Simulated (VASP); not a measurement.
Output of a VASP run:

OSZICAR:
```
...
RMM:   2    -0.275883439931E+03   -0.54113E-06   -0.51332E-06   186   0.431E-03    0.174E-03
RMM:   3    -0.275883440027E+03   -0.96495E-07   -0.36386E-07    94   0.170E-03    0.989E-04
RMM:   4    -0.275883440050E+03   -0.22874E-07   -0.27771E-08    48   0.134E-03
   9 F= -.27588344E+03 E0= -.27585804E+03  d E =-.291070E-01
       N       E                     dE             d eps       ncg     rms          rms(c)
DAV:   1    -0.275893419767E+03   -0.99797E-02   -0.49310E-01   326   0.138E+00    0.246E-01
RMM:   2    -0.275896001980E+03   -0.25822E-02   -0.34068E-02   324   0.341E-01    0.103E-01
RMM:   3    -0.275896262916E+03   -0.26094E-03   -0.46470E-03   331   0.131E-01    0.465E-02
RMM:   4    -0.275896306162E+03   -0.43246E-04   -0.80419E-04   342   0.497E-02    0.201E-02
RMM:   5    -0.275896316879E+03   -0.10717E-04   -0.15040E-04   327   0.207E-02    0.870E-03
RMM:   6    -0.275896318316E+03   -0.14374E-05   -0.20919E-05   209   0.861E-03
  10 F= -.27589632E+03 E0= -.27586753E+03  d E =-.128783E-01
       N       E                     dE             d eps       ncg     rms          rms(c)
DAV:   1    -0.275897645116E+03   -0.13282E-02   -0.29733E-01   336   0.107E+00    0.190E-01
RMM:   2    -0.275899220702E+03   -0.15756E-02   -0.20611E-02   324   0.265E-01    0.797E-02
RMM:   3    -0.275899385088E+03   -0.16439E-03   -0.28181E-03   331   0.102E-01    0.367E-02
RMM:   4    -0.275899410077E+03   -0.24989E-04   -0.48539E-04   342   0.386E-02    0.157E-02
RMM:   5    -0.275899416336E+03   -0.62588E-05   -0.87778E-05   282   0.160E-02
  11 F= -.27589942E+03 E0= -.27586845E+03  d E =-.159763E-01
       N       E                     dE             d eps       ncg     rms          rms(c)
DAV:   1    -0.275904559173E+03   -0.51491E-02   -0.54840E-01   348   0.146E+00    0.261E-01
RMM:   2    -0.275906923847E+03   -0.23647E-02   -0.34325E-02   324   0.339E-01    0.107E-01
RMM:   3    -0.275907174442E+03   -0.25059E-03   -0.46757E-03   330   0.129E-01    0.458E-02
RMM:   4    -0.275907225002E+03   -0.50560E-04   -0.77876E-04   346   0.496E-02    0.202E-02
RMM:   5    -0.275907237664E+03   -0.12662E-04   -0.13751E-04   326   0.208E-02    0.808E-03
RMM:   6    -0.275907240067E+03   -0.24036E-05   -0.25753E-05   213   0.923E-03
  12 F= -.27590724E+03 E0= -.27587512E+03  d E =-.782373E-02
       N       E                     dE             d eps       ncg     rms          rms(c)
DAV:   1    -0.275907336174E+03   -0.98510E-04   -0.12012E-02   368   0.217E-01    0.374E-02
RMM:   2    -0.275907393808E+03   -0.57634E-04   -0.77161E-04   324   0.507E-02    0.150E-02
RMM:   3    -0.275907401178E+03   -0.73700E-05   -0.10737E-04   302   0.194E-02    0.674E-03
RMM:   4    -0.275907402329E+03   -0.11514E-05   -0.16181E-05   202   0.741E-03
  13 F= -.27590740E+03 E0= -.27587529E+03  d E =-.798599E-02
       N       E                     dE             d eps       ncg     rms          rms(c)
DAV:   1    -0.275908084869E+03   -0.68369E-03   -0.90039E-02   344   0.602E-01    0.100E-01
RMM:   2    -0.275908574688E+03   -0.48982E-03   -0.60304E-03   324   0.139E-01    0.342E-02
RMM:   3    -0.275908655110E+03   -0.80422E-04   -0.86710E-04   335   0.540E-02    0.172E-02
RMM:   4    -0.275908664509E+03   -0.93997E-05   -0.13716E-04   325   0.202E-02    0.774E-03
RMM:   5    -0.275908666721E+03   -0.22119E-05   -0.26207E-05   215   0.892E-03
  14 F= -.27590867E+03 E0= -.27587633E+03  d E =-.126439E-02
```

### OUTCAR
```
------------------------ aborting loop because EDIFF is reached ----------------------------------------
  FORCE on cell =-STRESS in cart. coord.  units (eV):
  Direction    XX          YY          ZZ          XY          YZ          ZX
  --------------------------------------------------------------------------------------
  Total       28.1715195     28.1622753     28.1730772     -9.8265607     -9.8056464      9.8539237
  in kB       29.1617847     29.1522154     29.1633970    -10.1719769    -10.1503275     10.2003017
  external PRESSURE =      29.1591324 kB  Pullay stress =       0.0000000 kB
  volume of cell :     1547.77
      direct lattice vectors                 reciprocal lattice vectors
    11.567395522  0.000000000  0.000000000     0.086449884  0.000000000  0.000000000
     0.000000000 11.567395522  0.000000000     0.000000000  0.086449884  0.000000000
     0.000000000  0.000000000 11.567395522     0.000000000  0.000000000  0.086449884
 POSITION                                       TOTAL-FORCE (eV/Angst)
 -----------------------------------------------------------------------------------
      5.77645      0.00795     11.55320        -0.002471      0.007310     -0.002193
      7.22378      1.47245      1.49161         0.003774     -0.011314      0.005941
      8.66265      2.90318     11.56113        -0.006980      0.006988     -0.004905
     10.08978      4.34369      1.49424         0.010488     -0.005734     -0.001447
      8.66222      0.01604      2.87854        -0.002568      0.001724      0.000089
     10.08940      1.47427      4.36555        -0.005013     -0.003034     -0.002885
     11.55559      0.01272     11.55546         0.000198     -0.007612     -0.000197
      1.45774      1.43372      1.45806        -0.010261     -0.008483     -0.009439
      2.87929      2.90301     11.54609        -0.001370      0.007871     -0.008176
      4.34742      4.31824      1.46475        -0.013538     -0.004794     -0.000833
      5.77112      5.79454     11.55717        -0.000764      0.001541      0.003177
      7.24281      7.21929      1.46844         0.010385      0.000941     -0.001107
      8.66059      8.68507     11.54888         0.001757      0.000291     -0.007894
     10.13531     10.10628      1.45717         0.002269      0.012173     -0.007380
      2.88287      0.00063      2.88266         0.004337      0.000391      0.002945
      4.34612      1.43875      4.34582         0.002098     -0.004158      0.000260
      5.77415      2.97118      2.95306         0.005153     -0.000860      0.005132
      7.01760      4.54170      4.56430         0.007084      0.003276      0.003442
      8.58865      5.78967      2.95752         0.002732     -0.000368     -0.006040
     10.12204      7.21814      4.34881         0.009727      0.003988     -0.005965
      5.77128      0.00675      5.77103         0.000252     -0.001824     -0.000531
      7.24546      1.44001      7.24526         0.006034     -0.010984      0.006331
      8.58202      2.98053      5.77932        -0.000834      0.004058     -0.001115
     10.12263      4.32046      7.24174         0.013615     -0.008597      0.016181
      8.66612      0.00438      8.66457        -0.010197      0.002324     -0.007977
     10.12991      1.43793     10.12983         0.014665     -0.010474      0.011701
     11.55393      5.78974     11.55286        -0.003332      0.007569     -0.003070
      1.49661      7.20662      1.49517        -0.011474      0.005963     -0.015232
      2.88714      8.67849     11.56084        -0.003085     -0.007328      0.006171
      4.35670     10.07026      1.49443        -0.007755      0.001713     -0.011321
     11.54622      2.90360      2.87991        -0.007054      0.004748     -0.001711
      1.46515      4.31802      4.34849        -0.001363     -0.006411     -0.012202
      2.95722      5.79471      2.95783        -0.005436     -0.000491     -0.007084
      4.55862      7.00084      4.55957         0.001833      0.002446     -0.002123
      5.76203      8.60683      2.95931         0.009546      0.001080     -0.002972
      7.24487     10.09725      4.34661         0.006108      0.001085     -0.006392
     11.55392      0.00908      5.77580        -0.001277      0.005766     -0.001824
      1.49358      1.47232      7.22359         0.000559     -0.008682      0.003373
      2.95521      2.97178      5.77484         0.002555     -0.001845      0.004049
      4.56780      4.54178      7.01753        -0.003684      0.005397      0.004646
      7.01987      6.99602      7.01696         0.001471      0.000622      0.005686
      8.58986      8.60996      5.77826         0.004499      0.001198     -0.009569
     10.09183     10.07160      7.22414         0.007411     -0.002937      0.003413
      2.87948      0.01578      8.66253        -0.000666      0.000086     -0.004257
      4.36567      1.47381     10.09036        -0.001073     -0.003128     -0.008425
      5.78008      2.98030      8.58281         0.001812      0.000740      0.000067
      7.24254      4.32085     10.12262         0.015303     -0.009459      0.014738
      8.58156      5.78316      8.58097         0.001287      0.004606      0.000820
     10.08697      7.20017     10.08678         0.012147     -0.002510      0.013224
     11.56356      8.67926      2.88470         0.003821     -0.007357      0.000688
      1.49466     10.07050      4.35671        -0.009409      0.001564     -0.008147
     11.55750      5.79482      5.77103         0.005049      0.002067      0.000108
      1.46871      7.21859      7.24369        -0.001070      0.000345      0.008532
      2.95879      8.60674      5.76287        -0.002829      0.002503      0.008039
      4.34746     10.09675      7.24467        -0.007615      0.001710      0.007863
     11.56117      2.90259      8.66163        -0.001831      0.004620     -0.006692
...
```
(Selected blocks of OUTCAR.)

POSCAR:
```
CGe63
1
   11.5673955220     0.0000000000     0.0000000000
    0.0000000000    11.5673955220    -0.0000000000
   -0.0000000000    -0.0000000000    11.5673955220
Ge C
63 1
Direct
  0.5000000000   0.0000000000   0.0000000000
  0.6250000000   0.1250000000   0.1250000000
  0.7500000000   0.2500000000   0.0000000000
  0.8750000000   0.3750000000   0.1250000000
  0.7500000000   0.0000000000   0.2500000000
  0.8750000000   0.1250000000   0.3750000000
  0.0000000000   0.0000000000   0.0000000000
  0.1250000000   0.1250000000   0.1250000000
  0.2500000000   0.2500000000   0.0000000000
  0.3750000000   0.3750000000   0.1250000000
  0.5000000000   0.5000000000   0.0000000000
  0.6250000000   0.6250000000   0.1250000000
  0.7500000000   0.7500000000   0.0000000000
  0.8750000000   0.8750000000   0.1250000000
  0.2500000000   0.0000000000   0.2500000000
  0.3750000000   0.1250000000   0.3750000000
  0.5000000000   0.2500000000   0.2500000000
  0.6207430000   0.3718150000   0.3762840000
  0.7500000000   0.5000000000   0.2500000000
  0.8750000000   0.6250000000   0.3750000000
  0.5000000000   0.0000000000   0.5000000000
  0.6250000000   0.1250000000   0.6250000000
  0.7500000000   0.2500000000   0.5000000000
  0.8750000000   0.3750000000   0.6250000000
  0.7500000000   0.0000000000   0.7500000000
  0.8750000000   0.1250000000   0.8750000000
  0.0000000000   0.5000000000   0.0000000000
  0.1250000000   0.6250000000   0.1250000000
  0.2500000000   0.7500000000   0.0000000000
  0.3750000000   0.8750000000   0.1250000000
  0.0000000000   0.2500000000   0.2500000000
  0.1250000000   0.3750000000   0.3750000000
  0.2500000000   0.5000000000   0.2500000000
  0.3708940000   0.6223350000   0.3729050000
  0.5000000000   0.7500000000   0.2500000000
  0.6250000000   0.8750000000   0.3750000000
  0.0000000000   0.0000000000   0.5000000000
  0.1250000000   0.1250000000   0.6250000000
  0.2500000000   0.2500000000   0.5000000000
  0.3781330000   0.3706750000   0.6216830000
  0.6275250000   0.6223660000   0.6244890000
  0.7500000000   0.7500000000   0.5000000000
  0.8750000000   0.8750000000   0.6250000000
  0.2500000000   0.0000000000   0.7500000000
  0.3750000000   0.1250000000   0.8750000000
  0.5000000000   0.2500000000   0.7500000000
  0.6250000000   0.3750000000   0.8750000000
  0.7500000000   0.5000000000   0.7500000000
  0.8750000000   0.6250000000   0.8750000000
  0.0000000000   0.7500000000   0.2500000000
  0.1250000000   0.8750000000   0.3750000000
  0.0000000000   0.5000000000   0.5000000000
  0.1250000000   0.6250000000   0.6250000000
  0.2500000000   0.7500000000   0.5000000000
  0.3750000000   0.8750000000   0.6250000000
  0.0000000000   0.2500000000   0.7500000000
  0.1250000000   0.3750000000   0.8750000000
  0.2500000000   0.5000000000   0.7500000000
  0.3750000000   0.6250000000   0.8750000000
  0.5000000000   0.7500000000   0.7500000000
  0.6250000000   0.8750000000   0.8750000000
  0.0000000000   0.7500000000   0.7500000000
  0.1250000000   0.8750000000   0.8750000000
  0.4981520000   0.5003520000   0.4965900000
```

Problem. Write an INCAR and KPOINTS that could have produced this output.

Solution. Several could match; the one computed here: the input of the run itself, PBE GGA, plane waves, VASP's PBE PAW potentials (set 64).

### INCAR
```
NELM = 100
LWAVE = .FALSE.
LCHARG = .FALSE.
NSW = 60   ! most ionic steps
ISMEAR = 0   ! Gaussian
NELMIN = 4
GGA = PE   ! PBE
EDIFFG = -0.03   ! ionic stop
ALGO = Fast   ! Davidson, then RMM-DIIS
ENCUT = 400   ! plane-wave cut-off (eV)
ISYM = 0
SIGMA = 0.05
ISIF = 2   ! forces and stress, cell fixed
LREAL = Auto
LMAXMIX = 4   ! l cut-off of mixed one-centre charges
LASPH = .TRUE.
EDIFF = 1E-5
SYSTEM = CGe63
IBRION = 2   ! conjugate gradients
NELECT = 258.0
PREC = Normal
```

### KPOINTS
```
Automatic mesh
0
Gamma
 1 1 1
0 0 0
```

POTCAR, in this order: Ge C (PBE.64 set). Program: vasp_gam.

At this cut-off the stress carries a Pulay error, which pulls relaxed volumes low. The cell is charged, with a uniform compensating background. The supercell is sampled at Γ alone, which is coarse: total energies, pressure and levels can be off, energies of defects by several tenths of an eV.

The cell is a supercell with a defect, built from Ge (diamond): C_Ge, charge -2. The run is not spin-polarised, so no state with unpaired spins was tried.
